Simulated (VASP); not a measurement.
Output of a VASP run:

**OSZICAR**
```
       N       E                     dE             d eps       ncg     rms          rms(c)
DAV:   1     0.113260993727E+03    0.11326E+03   -0.85720E+03  1222   0.123E+03
DAV:   2     0.352135301240E+00   -0.11291E+03   -0.10730E+03  1367   0.279E+02
DAV:   3    -0.432453593927E+01   -0.46767E+01   -0.46519E+01  1452   0.590E+01
DAV:   4    -0.434906950947E+01   -0.24534E-01   -0.24529E-01  1332   0.438E+00
DAV:   5    -0.434920726340E+01   -0.13775E-03   -0.13775E-03  1457   0.310E-01    0.805E+00
DAV:   6    -0.405326483783E+01    0.29594E+00   -0.62013E-01  1789   0.122E+01    0.618E+00
DAV:   7    -0.404311939649E+01    0.10145E-01   -0.13561E-01  1297   0.307E+00    0.271E+00
DAV:   8    -0.404230897938E+01    0.81042E-03   -0.17285E-02  1277   0.192E+00    0.228E-01
DAV:   9    -0.404212871397E+01    0.18027E-03   -0.22597E-03  1452   0.764E-01    0.919E-02
DAV:  10    -0.404212955066E+01   -0.83670E-06   -0.20436E-04  1287   0.214E-01    0.325E-02
DAV:  11    -0.404214572752E+01   -0.16177E-04   -0.53103E-05  1267   0.848E-02    0.151E-02
DAV:  12    -0.404214353467E+01    0.21928E-05   -0.13342E-05  1412   0.583E-02    0.534E-03
DAV:  13    -0.404214382372E+01   -0.28905E-06   -0.16133E-06  1262   0.844E-03    0.262E-03
DAV:  14    -0.404214374186E+01    0.81857E-07   -0.17995E-07  1094   0.516E-03
   1 F= -.46985132E+01 E0= -.46985819E+01  d E =0.206282E-03
```

**OUTCAR**
```
------------------------ aborting loop because EDIFF is reached ----------------------------------------
 Edisp (eV)   -0.65637
  FORCE on cell =-STRESS in cart. coord.  units (eV):
  Direction    XX          YY          ZZ          XY          YZ          ZX
  --------------------------------------------------------------------------------------
  Total       0.56526     0.56526     0.56526     0.00000     0.00000    -0.00000
  in kB      15.79918    15.79918    15.79918     0.00000     0.00000    -0.00000
  external pressure =       15.80 kB  Pullay stress =        0.00 kB
  volume of cell :       57.32
      direct lattice vectors                 reciprocal lattice vectors
     0.000000000  3.060300694  3.060300694    -0.163382638  0.163382638  0.163382638
     3.060300694  0.000000000  3.060300694     0.163382638 -0.163382638  0.163382638
     3.060300694  3.060300694  0.000000000     0.163382638  0.163382638 -0.163382638
  FREE ENERGIE OF THE ION-ELECTRON SYSTEM (eV)
  ---------------------------------------------------
  free  energy   TOTEN  =        -4.6985131723 eV

  energy  without entropy=       -4.6987194541  energy(sigma->0) =       -4.69858193
```
(Selected blocks of OUTCAR.)

### POSCAR
```
HgSe
1
    0.0000000000     3.0603006940     3.0603006940
    3.0603006940     0.0000000000     3.0603006940
    3.0603006940     3.0603006940     0.0000000000
Hg Se
1 1
Direct
  0.0000000000   0.0000000000   0.0000000000
  0.2500000000   0.2500000000   0.2500000000
```

Question: Write an INCAR and KPOINTS that could have produced this output.

Answer: This is not unique; one that fits is the input of the run itself, PBE GGA with D3 dispersion (Becke-Johnson damping), plane waves, VASP's PBE PAW potentials (set 64).

KPOINTS:
```
Automatic mesh
0
Gamma
10 10 10
0 0 0
```

### INCAR
```
SYSTEM = HgSe
PREC = Accurate
ENCUT = 520
EDIFF = 1E-7
NELM = 100
ALGO = Normal
LREAL = .FALSE.
LASPH = .TRUE.
ISMEAR = 1
SIGMA = 0.1
GGA = PE
IVDW = 12
LMAXMIX = 6
LWAVE = .FALSE.
LCHARG = .FALSE.
ISIF = 2
```

POTCAR, in this order: Hg Se (PBE.64 set). Program: vasp_std.

The compound is HgSe in the zinc blende structure. This cell is one point of a volume scan, at 0.97 of the reference volume.
